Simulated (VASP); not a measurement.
All values below come from HSE06 screened hybrid, VASP's PBE PAW potentials (set 64) (plane waves; VASP 6.6.1).

VASP ran on this input.

File KPOINTS:
```
Automatic mesh
0
Gamma
1 1 1
0 0 0
```

POSCAR:
```
Ga32As32
1
   11.5145791685    -0.0095286891    -0.1392825486
   -0.0104493552    11.7748388593     0.0112247253
   -0.1405536812     0.0138702122    11.4403623045
Ga As
32 32
Direct
  0.8054674494   0.9608765588   0.5753356357
  0.5609735608   0.1911004585   0.4475420678
  0.1520338582   0.9813238811   0.6854013345
  0.5421386611   0.9141990276   0.3236009903
  0.3155308451   0.8627377415   0.9915780883
  0.3216040062   0.6916079185   0.6891084800
  0.9073252970   0.2558240042   0.2695000367
  0.4182157742   0.1279880521   0.0747183910
  0.9655579982   0.6803113620   0.0826515865
  0.3283723797   0.4391697062   0.4685216077
  0.9528927555   0.6690420570   0.5188873695
  0.1267477395   0.6869822215   0.3573541441
  0.6326476608   0.6370365212   0.5710420172
  0.9736312555   0.4516401549   0.4198329190
  0.8032682209   0.6276178535   0.3442837574
  0.6880617531   0.9910489611   0.9560085850
  0.0667080827   0.3704402699   0.1425713153
  0.2739639362   0.6557294616   0.0098509848
  0.3720853806   0.1892941147   0.7629382696
  0.5367324181   0.5119932084   0.2400598019
  0.9036597584   0.2377369079   0.5140888591
  0.5864408278   0.4665166364   0.9025923790
  0.0761624392   0.4392580288   0.7451487327
  0.2342221460   0.1498502812   0.9433672640
  0.9898729567   0.7538509055   0.8832965154
  0.6311597510   0.7471690135   0.0351911434
  0.8779204568   0.9637061516   0.2550301905
  0.4941319813   0.9837925198   0.6741542189
  0.9384225545   0.1509776433   0.8893142817
  0.7196887788   0.2767826859   0.0488079641
  0.6193203403   0.1251788356   0.7888536473
  0.2268972904   0.0773695800   0.3798292922
  0.1129162936   0.1567467187   0.5472345439
  0.6607449351   0.8300166526   0.6679939036
  0.4998120789   0.5667952894   0.7291093832
  0.4864024060   0.5854925066   0.0457049200
  0.5243082456   0.6904601820   0.3791768676
  0.1403849187   0.3643894874   0.5497374961
  0.3304328065   0.8877980783   0.7669082215
  0.4234765743   0.0287140503   0.4697754981
  0.8001508494   0.7743850610   0.1821355547
  0.0797008700   0.9062612454   0.3362826793
  0.5080495081   0.9296940053   0.0995862462
  0.3245696177   0.6536193206   0.4674790288
  0.7563750814   0.4578220429   0.5345981393
  0.4277266205   0.3863653702   0.6519517748
  0.4388040964   0.3335573248   0.3192103138
  0.1502806547   0.9814035721   0.0518880673
  0.7535413062   0.8048851940   0.8639280453
  0.8755581966   0.4833113046   0.0675499866
  0.2827504003   0.2222368205   0.2145163126
  0.0065300355   0.8766223549   0.5410954233
  0.8368331028   0.1039209535   0.0797267998
  0.8201411498   0.1375669093   0.7017331252
  0.8831291432   0.5402009749   0.6912743043
  0.0374032089   0.9621544646   0.8685452063
  0.7193281326   0.0373501343   0.3846745320
  0.1630431186   0.6214815613   0.8156533933
  0.6241763907   0.3063986892   0.6304402984
  0.5268346928   0.2581213094   0.9400000395
  0.0820242986   0.3039353141   0.9187116510
  0.1431663001   0.5802077227   0.1678114882
  0.7439686445   0.4333960197   0.2267000919
  0.7985932417   0.4087833844   0.8844594741
```

**INCAR**
```
AEXX = 0.25
ALGO = Normal
EDIFF = 1E-5
ENCUT = 380
GGA = PE
HFSCREEN = 0.2
ISMEAR = 0
ISYM = 0
LASPH = .TRUE.
LCHARG = .FALSE.
LHFCALC = .TRUE.
LMAXMIX = 4
LORBIT = 11
LREAL = Auto
LWAVE = .FALSE.
NEDOS = 601
NELM = 50
NELMIN = 4
PREC = Normal
PRECFOCK = Fast
SIGMA = 0.05
SYSTEM = Ga32As32
```

POTCAR, in this order: Ga As (PBE.64 set). Program: vasp_gam. Read from the step before: WAVECAR.

Output

**OUTCAR**
```
 ion  position               nearest neighbor table
   1  0.805  0.961  0.575-  34 2.52  57 2.54  54 2.54  52 2.56
   2  0.561  0.191  0.448-  40 2.50  59 2.59  47 2.62  57 2.68
   3  0.152  0.981  0.685-  39 2.49  56 2.51  52 2.63  33 2.63
   4  0.542  0.914  0.324-  40 2.57  57 2.58  43 2.59  37 2.72
   5  0.316  0.863  0.992-  48 2.48  18 2.49  39 2.60  43 2.63
   6  0.322  0.692  0.689-  39 2.48  58 2.50  35 2.56  44 2.58
   7  0.907  0.256  0.270-  17 2.72  21 2.81  63 2.85  53 2.92  14 2.97  30 3.29
   8  0.418  0.128  0.075-  51 2.52  60 2.52  43 2.57  24 2.58
   9  0.966  0.680  0.083-  25 2.46  41 2.50  62 2.54  50 2.54
  10  0.328  0.439  0.469-  46 2.45  47 2.49  44 2.53  38 2.53
  11  0.953  0.669  0.519-  52 2.53  55 2.63  15 2.65  12 2.77  14 2.81
  12  0.127  0.687  0.357-  62 2.52  44 2.61  42 2.65  11 2.77
  13  0.633  0.637  0.571-  35 2.53  34 2.55  37 2.58  45 2.59  15 3.29
  14  0.974  0.452  0.420-  38 2.61  11 2.81  45 2.85  21 2.86   7 2.97  15 2.97
  15  0.803  0.628  0.344-  41 2.53  11 2.65  63 2.73  14 2.97  45 3.01  13 3.29
  16  0.688  0.991  0.956-  49 2.56  53 2.57  31 2.59  43 2.77  26 3.08
  17  0.067  0.370  0.143-  62 2.63  61 2.69  50 2.69   7 2.72  51 3.13
  18  0.274  0.656  0.010-   5 2.49  62 2.54  58 2.57  36 2.61
  19  0.372  0.189  0.763-  24 2.67  46 2.73  60 2.79  31 2.95  28 2.99
  20  0.537  0.512  0.240-  36 2.44  47 2.56  63 2.57  37 2.65
  21  0.904  0.238  0.514-  33 2.61  54 2.65   7 2.81  14 2.86  45 3.11  38 3.12
  22  0.586  0.467  0.903-  36 2.47  35 2.50  64 2.55  60 2.58  30 3.16
  23  0.076  0.439  0.745-  58 2.49  38 2.53  61 2.54  55 2.58
  24  0.234  0.150  0.943-  61 2.54  48 2.54   8 2.58  19 2.67
  25  0.990  0.754  0.883-   9 2.46  56 2.52  58 2.66  49 2.79
  26  0.631  0.747  0.035-  49 2.53  36 2.53  41 2.56  43 2.69  16 3.08
  27  0.878  0.964  0.255-  57 2.54  41 2.54  42 2.57  53 2.63
  28  0.494  0.984  0.674-  39 2.46  40 2.51  31 2.55  34 2.64  19 2.99
  29  0.938  0.151  0.889-  61 2.46  56 2.51  54 2.52  53 2.56
  30  0.720  0.277  0.049-  53 2.46  60 2.53  64 2.62  63 2.76  50 3.02  22 3.16   7 3.29
  31  0.619  0.125  0.789-  54 2.54  28 2.55  60 2.59  16 2.59  59 2.80  19 2.95
  32  0.227  0.077  0.380-  33 2.53  40 2.53  51 2.63  42 2.67
  33  0.113  0.157  0.547-  38 2.46  32 2.53  21 2.61   3 2.63
  34  0.661  0.830  0.668-  49 2.48   1 2.52  13 2.55  28 2.64
  35  0.500  0.567  0.729-  46 2.44  22 2.50  13 2.53   6 2.56
  36  0.486  0.585  0.046-  20 2.44  22 2.47  26 2.53  18 2.61
  37  0.524  0.690  0.379-  44 2.57  13 2.58  20 2.65   4 2.72
  38  0.140  0.364  0.550-  33 2.46  10 2.53  23 2.53  14 2.61  21 3.12
  39  0.330  0.888  0.767-  28 2.46   6 2.48   3 2.49   5 2.60
  40  0.423  0.029  0.470-   2 2.50  28 2.51  32 2.53   4 2.57
  41  0.800  0.774  0.182-   9 2.50  15 2.53  27 2.54  26 2.56
  42  0.080  0.906  0.336-  52 2.53  27 2.57  12 2.65  32 2.67
  43  0.508  0.930  0.100-   8 2.57   4 2.59   5 2.63  26 2.69  16 2.77
  44  0.325  0.654  0.467-  10 2.53  37 2.57   6 2.58  12 2.61
  45  0.756  0.458  0.535-  55 2.48  13 2.59  59 2.60  14 2.85  15 3.01  21 3.11
  46  0.428  0.386  0.652-  35 2.44  10 2.45  59 2.47  19 2.73
  47  0.439  0.334  0.319-  10 2.49  51 2.51  20 2.56   2 2.62
  48  0.150  0.981  0.052-  56 2.45   5 2.48  24 2.54
  49  0.754  0.805  0.864-  34 2.48  26 2.53  16 2.56  25 2.79
  50  0.876  0.483  0.068-  64 2.42  63 2.47   9 2.54  17 2.69  30 3.02
  51  0.283  0.222  0.215-  47 2.51   8 2.52  32 2.63  17 3.13
  52  0.007  0.877  0.541-  11 2.53  42 2.53   1 2.56   3 2.63
  53  0.837  0.104  0.080-  30 2.46  29 2.56  16 2.57  27 2.63   7 2.92
  54  0.820  0.138  0.702-  29 2.52   1 2.54  31 2.54  21 2.65
  55  0.883  0.540  0.691-  45 2.48  23 2.58  11 2.63  64 2.88
  56  0.037  0.962  0.869-  48 2.45   3 2.51  29 2.51  25 2.52
  57  0.719  0.037  0.385-  27 2.54   1 2.54   4 2.58   2 2.68
  58  0.163  0.621  0.816-  23 2.49   6 2.50  18 2.57  25 2.66
  59  0.624  0.306  0.630-  46 2.47   2 2.59  45 2.60  31 2.80
  60  0.527  0.258  0.940-   8 2.52  30 2.53  22 2.58  31 2.59  19 2.79
  61  0.082  0.304  0.919-  29 2.46  24 2.54  23 2.54  17 2.69
  62  0.143  0.580  0.168-  12 2.52   9 2.54  18 2.54  17 2.63
  63  0.744  0.433  0.227-  50 2.47  20 2.57  15 2.73  30 2.76   7 2.85
  64  0.799  0.409  0.884-  50 2.42  22 2.55  30 2.62  55 2.88
 Subroutine IBZKPT returns following result:
 Found      1 irreducible k-points:

 Following reciprocal coordinates:
            Coordinates               Weight
  0.000000  0.000000  0.000000      1.000000
 Subroutine IBZKPT_HF returns following result:
   k-points           NKPTS =      1   k-points in BZ     NKDIM =      1   number of bands    NBANDS=    164
   number of dos      NEDOS =    601   number of ions     NIONS =     64
   total plane-waves  NPLWV = 175616
...
```

File OSZICAR:
```
       N       E                     dE             d eps       ncg     rms          rms(c)
DAV:   1    -0.292816536952E+03   -0.29282E+03   -0.19995E+01   344   0.121E+01    0.121E+01
DAV:   2    -0.292951625531E+03   -0.13509E+00   -0.67736E-01   364   0.131E+00    0.781E+00
DAV:   3    -0.292889129476E+03    0.62496E-01   -0.59688E-02   372   0.437E-01    0.460E+00
DAV:   4    -0.292865850000E+03    0.23279E-01   -0.23036E-02   364   0.252E-01    0.258E+00
DAV:   5    -0.292858497360E+03    0.73526E-02   -0.53295E-03   372   0.119E-01    0.146E+00
DAV:   6    -0.292855987675E+03    0.25097E-02   -0.16223E-03   356   0.704E-02    0.808E-01
DAV:   7    -0.292855187548E+03    0.80013E-03   -0.57150E-04   368   0.418E-02    0.437E-01
DAV:   8    -0.292854941045E+03    0.24650E-03   -0.15008E-04   364   0.224E-02    0.237E-01
DAV:   9    -0.292854870676E+03    0.70369E-04   -0.49909E-05   316   0.135E-02    0.127E-01
DAV:  10    -0.292854855646E+03    0.15030E-04   -0.17887E-05   204   0.825E-03    0.684E-02
DAV:  11    -0.292854855462E+03    0.18369E-06   -0.74777E-06   204   0.523E-03
   1 F= -.29285486E+03 E0= -.29285486E+03  d E =-.571600E-13
```

**OUTCAR**
```
------------------------ aborting loop because EDIFF is reached ----------------------------------------
  volume of cell :     1550.88
      direct lattice vectors                 reciprocal lattice vectors
    11.514579168 -0.009528689 -0.139282549     0.086859392  0.000076065  0.001067042
    -0.010449355 11.774838859  0.011224725     0.000069045  0.084927011 -0.000102117
    -0.140553681  0.013870212 11.440362305     0.001057416 -0.000082400  0.087422910
  FREE ENERGIE OF THE ION-ELECTRON SYSTEM (eV)
  ---------------------------------------------------
  free  energy   TOTEN  =      -292.8548554623 eV

  energy  without entropy=     -292.8548554623  energy(sigma->0) =     -292.85485546

  exchange ACFDT corr.  =         0.00000000  see jH, gK, PRB 81, 115126

 total charge

# of ion       s       p       d       tot
------------------------------------------
    1        1.130   1.096   0.121   2.347
    2        1.139   0.987   0.103   2.229
    3        1.148   1.025   0.111   2.284
    4        1.151   0.927   0.099   2.177
    5        1.175   1.077   0.104   2.356
    6        1.127   1.089   0.123   2.340
    7        1.331   0.677   0.055   2.063
    8        1.157   1.033   0.111   2.301
    9        1.157   1.140   0.112   2.409
   10        1.158   1.155   0.129   2.442
   11        1.202   0.968   0.089   2.259
   12        1.206   0.911   0.093   2.210
   13        1.154   1.028   0.123   2.305
   14        1.321   0.735   0.080   2.136
   15        1.239   0.814   0.087   2.140
   16        1.244   0.930   0.095   2.269
   17        1.214   0.821   0.085   2.120
   18        1.157   1.047   0.098   2.302
   19        1.341   0.674   0.064   2.079
   20        1.126   1.059   0.117   2.303
   21        1.266   0.784   0.077   2.126
   22        1.147   1.069   0.134   2.349
   23        1.124   1.065   0.121   2.310
   24        1.239   0.986   0.093   2.318
   25        1.192   0.938   0.090   2.221
   26        1.148   0.999   0.114   2.260
   27        1.178   0.957   0.115   2.250
   28        1.141   1.113   0.114   2.369
   29        1.120   1.103   0.138   2.361
   30        1.182   0.981   0.125   2.288
   31        1.141   1.136   0.111   2.389
   32        1.148   0.981   0.104   2.234
   33        1.291   1.448   0.037   2.776
   34        1.261   1.492   0.034   2.787
   35        1.259   1.533   0.037   2.829
   36        1.243   1.563   0.028   2.834
   37        1.266   1.446   0.027   2.739
   38        1.266   1.499   0.038   2.803
   39        1.239   1.567   0.030   2.836
   40        1.242   1.552   0.027   2.821
   41        1.254   1.540   0.027   2.822
   42        1.284   1.416   0.033   2.734
   43        1.238   1.519   0.025   2.782
   44        1.263   1.469   0.030   2.762
   45        1.315   1.387   0.047   2.748
   46        1.280   1.492   0.047   2.819
   47        1.250   1.500   0.034   2.783
   48        1.292   1.461   0.035   2.788
   49        1.277   1.457   0.034   2.768
   50        1.281   1.462   0.054   2.797
   51        1.296   1.399   0.031   2.727
   52        1.264   1.489   0.032   2.786
   53        1.264   1.518   0.030   2.812
   54        1.261   1.505   0.029   2.796
   55        1.302   1.401   0.038   2.741
   56        1.257   1.526   0.042   2.825
   57        1.256   1.504   0.026   2.786
   58        1.250   1.531   0.025   2.806
   59        1.320   1.384   0.044   2.747
   60        1.256   1.540   0.031   2.828
   61        1.255   1.514   0.026   2.795
   62        1.254   1.527   0.025   2.806
   63        1.278   1.466   0.035   2.779
   64        1.316   1.404   0.041   2.762
--------------------------------------------------
tot         78.535  78.818   4.414 161.767
```
(Selected blocks of OUTCAR.)

OUTCAR:
```
 val. band max:        2.2713431305   @ k =   0.0000   0.0000   0.0000

 cond. band min:       2.9083063739   @ k =   0.0000   0.0000   0.0000


 Fermi energy:         2.5307888167

 k-point     1 :       0.0000    0.0000    0.0000
  band No.  band energies     occupation
      1     -12.3413      2.00000
      2     -11.9596      2.00000
      3     -11.6018      2.00000
      4     -11.3479      2.00000
      5     -11.3053      2.00000
      6     -11.1968      2.00000
      7     -11.0861      2.00000
      8     -11.0174      2.00000
      9     -10.9705      2.00000
     10     -10.6105      2.00000
     11     -10.5009      2.00000
     12     -10.4607      2.00000
     13     -10.3769      2.00000
     14     -10.2519      2.00000
     15     -10.1128      2.00000
     16     -10.0465      2.00000
     17      -9.9934      2.00000
     18      -9.8053      2.00000
     19      -9.7651      2.00000
     20      -9.6955      2.00000
     21      -9.6508      2.00000
     22      -9.5431      2.00000
     23      -9.3722      2.00000
     24      -9.1431      2.00000
     25      -9.0193      2.00000
     26      -8.8665      2.00000
     27      -8.6635      2.00000
     28      -8.5296      2.00000
     29      -8.4005      2.00000
     30      -8.1380      2.00000
     31      -7.9675      2.00000
     32      -7.6891      2.00000
     33      -6.1951      2.00000
     34      -6.0141      2.00000
     35      -5.7943      2.00000
     36      -5.6018      2.00000
     37      -5.4287      2.00000
     38      -5.3078      2.00000
     39      -5.0783      2.00000
     40      -5.0342      2.00000
     41      -4.9392      2.00000
     42      -4.8635      2.00000
     43      -4.7275      2.00000
     44      -4.6773      2.00000
     45      -4.6122      2.00000
     46      -4.4725      2.00000
     47      -4.4273      2.00000
     48      -4.2825      2.00000
     49      -4.2437      2.00000
     50      -4.1540      2.00000
     51      -4.0450      2.00000
...
```
